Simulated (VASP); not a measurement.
Output of a VASP run:

File OUTCAR:
```
 ion  position               nearest neighbor table
   1  0.000  0.000  0.000-   2 2.03   2 2.03   2 2.03   2 2.03   2 2.03   2 2.03
   2  0.500  0.500  0.500-   1 2.03   1 2.03   1 2.03   1 2.03   1 2.03   1 2.03
  LATTYP: Found a face centered cubic cell.
 ALAT       =     4.0611729928
 Subroutine PRICEL returns:
 Original cell was already a primitive cell.
 Subroutine GETGRP returns: Found 48 space group operations
The static configuration has the point symmetry O_h .
The dynamic configuration has the point symmetry O_h .
 Subroutine INISYM returns: Found 48 space group operations
 Subroutine IBZKPT returns following result:
 Found    120 irreducible k-points:

 Following reciprocal coordinates:
            Coordinates               Weight
  0.000000  0.000000  0.000000      1.000000
  0.066667  0.000000  0.000000      8.000000
  0.133333  0.000000  0.000000      8.000000
  0.200000  0.000000  0.000000      8.000000
  0.266667  0.000000  0.000000      8.000000
  0.333333  0.000000  0.000000      8.000000
  0.400000  0.000000  0.000000      8.000000
  0.466667  0.000000  0.000000      8.000000
  0.066667  0.066667  0.000000      6.000000
  0.133333  0.066667  0.000000     24.000000
  0.200000  0.066667  0.000000     24.000000
  0.266667  0.066667  0.000000     24.000000
  0.333333  0.066667  0.000000     24.000000
  0.400000  0.066667  0.000000     24.000000
  0.466667  0.066667  0.000000     24.000000
 -0.466667  0.066667  0.000000     24.000000
 -0.400000  0.066667  0.000000     24.000000
 -0.333333  0.066667  0.000000     24.000000
 -0.266667  0.066667  0.000000     24.000000
 -0.200000  0.066667  0.000000     24.000000
 -0.133333  0.066667  0.000000     24.000000
 -0.066667  0.066667  0.000000     12.000000
  0.133333  0.133333  0.000000      6.000000
  0.200000  0.133333  0.000000     24.000000
  0.266667  0.133333  0.000000     24.000000
  0.333333  0.133333  0.000000     24.000000
  0.400000  0.133333  0.000000     24.000000
  0.466667  0.133333  0.000000     24.000000
 -0.466667  0.133333  0.000000     24.000000
 -0.400000  0.133333  0.000000     24.000000
 -0.333333  0.133333  0.000000     24.000000
 -0.266667  0.133333  0.000000     24.000000
 -0.200000  0.133333  0.000000     24.000000
 -0.133333  0.133333  0.000000     12.000000
  0.200000  0.200000  0.000000      6.000000
  0.266667  0.200000  0.000000     24.000000
  0.333333  0.200000  0.000000     24.000000
  0.400000  0.200000  0.000000     24.000000
  0.466667  0.200000  0.000000     24.000000
 -0.466667  0.200000  0.000000     24.000000
   k-points           NKPTS =    120   k-points in BZ     NKDIM =    120   number of bands    NBANDS=     13
   number of dos      NEDOS =    301   number of ions     NIONS =      2
   total plane-waves  NPLWV =  13824
   dimension x,y,z NGX =    24 NGY =   24 NGZ =   24
   dimension x,y,z NGXF=    48 NGYF=   48 NGZF=   48
   ions per type =               1   1
   PREC   = accura    normal or accurate (medium, high low for compatibility)
   ISTART =      0    job   : 0-new  1-cont  2-samecut
   ICHARG =      2    charge: 1-file 2-atom 10-const
   ISPIN  =      1    spin polarized calculation?
   LNONCOLLINEAR =      F non collinear calculations
   LSORBIT =      F    spin-orbit coupling
   INIWAV =      1    electr: 0-lowe 1-rand  2-diag
   ENCUT  =  520.0 eV  38.22 Ry    6.18 a.u.   5.34  5.34  5.34*2*pi/ulx,y,z
   NELM   =    100;   NELMIN=  2; NELMDL= -5     # of ELM steps
   EDIFF  = 0.1E-06   stopping-criterion for ELM
   LREAL  =      F    real-space projection
   NLSPLINE    = F    spline interpolate recip. space projectors
   LMAXMIX     =    4 max onsite mixed and CHGCAR
   VOSKOWN=      0    Vosko Wilk Nusair interpolation
   EDIFFG = 0.1E-05   stopping-criterion for IOM
   NSW    =      0    number of steps for IOM
   NBLOCK =      1;   KBLOCK =      1    inner block; outer block
   IBRION =     -1    ionic relax: 0-MD 1-quasi-New 2-CG
...
```

File OSZICAR:
```
       N       E                     dE             d eps       ncg     rms          rms(c)
DAV:   1     0.121276544118E+03    0.12128E+03   -0.95542E+03  3128   0.150E+03
DAV:   2    -0.435211054217E+02   -0.16480E+03   -0.16058E+03  3298   0.425E+02
DAV:   3    -0.510715130384E+02   -0.75504E+01   -0.73795E+01  3589   0.903E+01
DAV:   4    -0.512011277423E+02   -0.12961E+00   -0.12859E+00  3578   0.112E+01
DAV:   5    -0.512024012439E+02   -0.12735E-02   -0.12735E-02  3630   0.113E+00    0.396E+01
DAV:   6    -0.280192668784E+02    0.23183E+02   -0.81846E+01  3763   0.117E+02    0.163E+01
DAV:   7    -0.260991957717E+02    0.19201E+01   -0.29970E+01  3604   0.710E+01    0.109E+01
DAV:   8    -0.260448509975E+02    0.54345E-01   -0.22986E+00  3225   0.202E+01    0.567E+00
DAV:   9    -0.258150294103E+02    0.22982E+00   -0.29189E-01  3200   0.889E+00    0.195E+00
DAV:  10    -0.258234907660E+02   -0.84614E-02   -0.31014E-02  3130   0.242E+00    0.266E-01
DAV:  11    -0.258151589146E+02    0.83319E-02   -0.94354E-03  3245   0.124E+00    0.132E-01
DAV:  12    -0.258091585682E+02    0.60003E-02   -0.93339E-03  3120   0.147E+00    0.277E-01
DAV:  13    -0.258152935916E+02   -0.61350E-02   -0.32661E-03  3130   0.849E-01    0.884E-02
DAV:  14    -0.258154682089E+02   -0.17462E-03   -0.29060E-04  3435   0.184E-01    0.320E-02
DAV:  15    -0.258154729980E+02   -0.47891E-05   -0.75865E-05  3120   0.125E-01    0.315E-02
DAV:  16    -0.258154584915E+02    0.14507E-04   -0.53778E-06  3170   0.315E-02    0.170E-02
DAV:  17    -0.258154452385E+02    0.13253E-04   -0.19507E-05  3145   0.549E-02    0.294E-03
DAV:  18    -0.258154487870E+02   -0.35485E-05   -0.10810E-06  3130   0.137E-02    0.117E-03
DAV:  19    -0.258154483128E+02    0.47425E-06   -0.60577E-08  1615   0.262E-03    0.511E-04
DAV:  20    -0.258154480665E+02    0.24631E-06   -0.71071E-09  1565   0.105E-03    0.626E-04
DAV:  21    -0.258154478153E+02    0.25114E-06   -0.35333E-09  1560   0.746E-04    0.747E-04
DAV:  22    -0.258154479678E+02   -0.15248E-06   -0.16376E-09  1560   0.604E-04    0.402E-04
DAV:  23    -0.258154480114E+02   -0.43544E-07   -0.66584E-10  1560   0.298E-04
   1 F= -.25815448E+02 E0= -.25815360E+02  d E =-.264418E-03
```

**OUTCAR**
```
------------------------ aborting loop because EDIFF is reached ----------------------------------------
  FORCE on cell =-STRESS in cart. coord.  units (eV):
  Direction    XX          YY          ZZ          XY          YZ          ZX
  --------------------------------------------------------------------------------------
  Total        1.1239745      1.1239745      1.1239745      0.0000000     -0.0000000      0.0000000
  in kB      107.5406287    107.5406287    107.5406287      0.0000000     -0.0000000      0.0000000
  external PRESSURE =     107.5406287 kB  Pullay stress =       0.0000000 kB
  volume of cell :       16.75
      direct lattice vectors                 reciprocal lattice vectors
     0.000000000  2.030586496  2.030586496    -0.246234278  0.246234278  0.246234278
     2.030586496  0.000000000  2.030586496     0.246234278 -0.246234278  0.246234278
     2.030586496  2.030586496  0.000000000     0.246234278  0.246234278 -0.246234278
 POSITION                                       TOTAL-FORCE (eV/Angst)
 -----------------------------------------------------------------------------------
      0.00000      0.00000      0.00000         0.000000     -0.000000     -0.000000
      2.03059      2.03059      2.03059        -0.000000      0.000000      0.000000
 -----------------------------------------------------------------------------------
    total drift:                                0.000000     -0.000000     -0.000000
  FREE ENERGIE OF THE ION-ELECTRON SYSTEM (eV)
  ---------------------------------------------------
  free  energy   TOTEN  =       -25.8154480114 eV

  energy  without entropy=      -25.8151835933  energy(sigma->0) =      -25.81535987
```
(Selected blocks of OUTCAR.)

POSCAR:
```
VN
1
    0.0000000000     2.0305864964     2.0305864964
    2.0305864964     0.0000000000     2.0305864964
    2.0305864964     2.0305864964     0.0000000000
V N
1 1
Direct
  0.0000000000   0.0000000000   0.0000000000
  0.5000000000   0.5000000000   0.5000000000
```

Q: Reconstruct the remaining input files.

A: This is not unique; one that fits is the input of the run itself, MS2 meta-GGA, plane waves, VASP's PBE PAW potentials (set 64).

File KPOINTS:
```
Automatic mesh
0
Gamma
 15 15 15
0 0 0
```

**INCAR**
```
! general
SYSTEM =VN
PREC   =Accurate
ENCUT  =520   ! plane-wave cut-off (eV)
LREAL  =.False.   ! projection in real space or not
LASPH  =.True.   ! aspherical one-centre terms

! electronic loop
EDIFF  =1E-7
NELM   =100
ALGO   =Normal
LMAXMIX=4   ! l cut-off of mixed one-centre charges
LMIXTAU=.True.

! smearing
ISMEAR =1   ! Methfessel-Paxton
SIGMA  =0.1

! functional
METAGGA=MS2

! ions
ISIF   =2

! output
LWAVE  =.False.
LCHARG =.False.
```

POTCAR, in this order: V_sv N (PBE.64 set). Program: vasp_std.

The compound is VN in the rock salt structure, which distorts at low temperature. This cell is one point of a volume scan, at 0.97 of the reference volume. The run is not spin-polarised, so no magnetic state was tried. VASP warned that the highest band is occupied, so more bands are needed.
